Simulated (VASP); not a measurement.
Computed with PBEsol GGA, VASP's PBE PAW potentials (set 64) (plane waves; VASP 6.6.1).

Input for VASP

File KPOINTS:
```
Automatic mesh
0
Gamma
8 6 1
0 0 0
```

INCAR:
```
SYSTEM  =  Ta
LREAL  =  F   ! projection in real space or not
LDIPOL  =  T
LWAVE  =  F
SIGMA  =  0.1   ! width (eV)
ALGO  =  Normal   ! blocked Davidson
DIPOL  =  0.5 0.5 0.5
EDIFF  =  1E-6   ! SCF stop (eV)
GGA  =  PS   ! PBEsol
LMAXMIX  =  6
ENCUT  =  300   ! plane-wave cut-off (eV)
NELM  =  100   ! most electronic steps
ISIF  =  2
IDIPOL  =  3
ISMEAR  =  0   ! Gaussian
PREC  =  Accurate
LCHARG  =  F
LASPH  =  T   ! aspherical one-centre terms
```

**POSCAR**
```
Ta
1.0
  3.3916140000   0.0000000000   0.0000000000
  0.0000000000   4.7964660000   0.0000000000
  0.0000000000   0.0000000000  22.6807990000
Ta
6
direct
  0.0000000000   0.7500000000   0.3968110000
  0.5000000000   0.2500000000   0.3968110000
  0.0000000000   0.2500000000   0.5000000000
  0.5000000000   0.7500000000   0.5000000000
  0.0000000000   0.7500000000   0.6031890000
  0.5000000000   0.2500000000   0.6031890000
```

POTCAR, in this order: Ta_pv (PBE.64 set). Program: vasp_std.

What VASP printed:

### OSZICAR
```
       N       E                     dE             d eps       ncg     rms          rms(c)
DAV:   1     0.343525537934E+03    0.34353E+03   -0.30625E+04  2288   0.951E+02
DAV:   2    -0.551087680152E+02   -0.39863E+03   -0.39181E+03  1884   0.296E+02
DAV:   3    -0.741645835813E+02   -0.19056E+02   -0.18164E+02  1967   0.547E+01
DAV:   4    -0.752419914771E+02   -0.10774E+01   -0.10316E+01  2152   0.100E+01
DAV:   5    -0.752887544721E+02   -0.46763E-01   -0.45654E-01  2165   0.183E+00    0.296E+01
DAV:   6    -0.725624830887E+02    0.27263E+01   -0.41073E+01  1994   0.305E+01    0.141E+01
DAV:   7    -0.751691569686E+02   -0.26067E+01   -0.88976E+01  2119   0.259E+01    0.123E+01
DAV:   8    -0.691290101770E+02    0.60401E+01   -0.34100E+01  2088   0.168E+01    0.250E+00
DAV:   9    -0.692891232210E+02   -0.16011E+00   -0.21967E+00  2178   0.461E+00    0.144E+00
DAV:  10    -0.692790899560E+02    0.10033E-01   -0.12682E-01  2108   0.181E+00    0.105E+00
DAV:  11    -0.692667164553E+02    0.12374E-01   -0.12605E-01  1945   0.212E+00    0.638E-01
DAV:  12    -0.692622268774E+02    0.44896E-02   -0.24665E-02  2164   0.120E+00    0.268E-01
DAV:  13    -0.692627013233E+02   -0.47445E-03   -0.23688E-03  1943   0.270E-01    0.921E-02
DAV:  14    -0.692637020797E+02   -0.10008E-02   -0.11124E-03  2124   0.202E-01    0.468E-02
DAV:  15    -0.692641493116E+02   -0.44723E-03   -0.49933E-04  2075   0.138E-01    0.238E-02
DAV:  16    -0.692646159572E+02   -0.46665E-03   -0.29034E-04  2056   0.880E-02    0.181E-02
DAV:  17    -0.692647226168E+02   -0.10666E-03   -0.71716E-05  2100   0.527E-02    0.560E-03
DAV:  18    -0.692648086196E+02   -0.86003E-04   -0.11241E-05  1607   0.109E-02    0.500E-03
DAV:  19    -0.692648460137E+02   -0.37394E-04   -0.54960E-06  1502   0.146E-02    0.218E-03
DAV:  20    -0.692648601522E+02   -0.14138E-04   -0.13771E-06  1239   0.341E-03    0.961E-04
DAV:  21    -0.692648634444E+02   -0.32922E-05   -0.25475E-07  1156   0.159E-03    0.418E-04
DAV:  22    -0.692648645076E+02   -0.10632E-05   -0.80096E-08  1074   0.151E-03    0.166E-04
DAV:  23    -0.692648651507E+02   -0.64306E-06   -0.58976E-08  1047   0.672E-04
   1 F= -.69264865E+02 E0= -.69241532E+02  d E =-.466654E-01
```

**OUTCAR**
```
------------------------ aborting loop because EDIFF is reached ----------------------------------------
  FORCE on cell =-STRESS in cart. coord.  units (eV):
  Direction    XX          YY          ZZ          XY          YZ          ZX
  --------------------------------------------------------------------------------------
  Total      -18.7693274    -19.4561475    -10.9168392      0.0000000      0.0000000      0.0000000
  in kB      -81.5029169    -84.4853279    -47.4046950      0.0000000      0.0000000      0.0000000
  external PRESSURE =     -71.1309799 kB  Pullay stress =       0.0000000 kB
  volume of cell :      368.97
      direct lattice vectors                 reciprocal lattice vectors
     3.391614000  0.000000000  0.000000000     0.294844873  0.000000000  0.000000000
     0.000000000  4.796466000  0.000000000     0.000000000  0.208486832  0.000000000
     0.000000000  0.000000000 22.680799000     0.000000000  0.000000000  0.044090157
 POSITION                                       TOTAL-FORCE (eV/Angst)
 -----------------------------------------------------------------------------------
      0.00000      3.59735      8.99999         0.000000      0.000000      1.119896
      1.69581      1.19912      8.99999         0.000000      0.000000      1.119896
      0.00000      1.19912     11.34040        -0.000000     -0.000000      0.000000
      1.69581      3.59735     11.34040         0.000000     -0.000000      0.000000
      0.00000      3.59735     13.68081        -0.000000     -0.000000     -1.119896
      1.69581      1.19912     13.68081        -0.000000     -0.000000     -1.119896
 -----------------------------------------------------------------------------------
    total drift:                               -0.000000      0.000000      0.000000
  FREE ENERGIE OF THE ION-ELECTRON SYSTEM (eV)
  ---------------------------------------------------
  free  energy   TOTEN  =       -69.2648651507 eV

  energy  without entropy=      -69.2181997465  energy(sigma->0) =      -69.24153245
```
(Selected blocks of OUTCAR.)

File OUTCAR:
```
 val. band max:       -1.6390976947   @ k =   0.1250   0.3333   0.0000

 cond. band min:      -1.6190014354   @ k =   0.0000   0.5000   0.0000


 Fermi energy:        -1.6252429093

 k-point     1 :       0.0000    0.0000    0.0000
  band No.  band energies     occupation
      1     -36.1553      2.00000
      2     -36.1501      2.00000
      3     -36.1075      2.00000
      4     -35.9440      2.00000
      5     -35.9342      2.00000
      6     -35.8818      2.00000
      7     -35.8651      2.00000
      8     -35.8243      2.00000
      9     -35.8128      2.00000
     10     -35.5529      2.00000
     11     -35.5079      2.00000
     12     -35.4722      2.00000
     13     -35.3468      2.00000
     14     -35.3440      2.00000
     15     -35.3438      2.00000
     16     -35.3006      2.00000
     17     -35.1638      2.00000
     18     -35.1432      2.00000
     19      -8.7561      2.00000
     20      -7.1358      2.00000
     21      -5.9843      2.00000
     22      -5.2791      2.00000
     23      -4.8425      2.00000
     24      -4.7076      2.00000
     25      -4.3524      2.00000
     26      -3.1603      2.00000
     27      -2.9862      2.00000
     28      -2.5783      2.00000
     29      -2.2964      2.00000
     30      -1.9612      2.00000
     31      -1.8393      1.99753
     32      -1.3856      0.00070
     33      -1.1417      0.00000
     34      -0.6312      0.00000
     35      -0.5909      0.00000
     36      -0.5410      0.00000
     37      -0.5130      0.00000
     38       0.0138      0.00000
     39       0.6180      0.00000

 k-point     2 :       0.1250    0.0000    0.0000
  band No.  band energies     occupation
      1     -36.1284      2.00000
      2     -36.1230      2.00000
      3     -36.0780      2.00000
      4     -35.9516      2.00000
      5     -35.9385      2.00000
      6     -35.9034      2.00000
      7     -35.8382      2.00000
      8     -35.8308      2.00000
      9     -35.8219      2.00000
...
```

At this cut-off the stress carries a Pulay error, which pulls relaxed volumes low. The cell holds a wide vacuum, so values per volume refer to the whole cell. Unless said otherwise, spin-orbit coupling is left out, though it shifts the bands of the heavy elements here.

The cell is a film of three atomic layers with vacuum, cut from bcc tantalum along its densest planes. It is stretched in plane and not relaxed, hence the strong in-plane tension and the large inward forces on the outer layers.
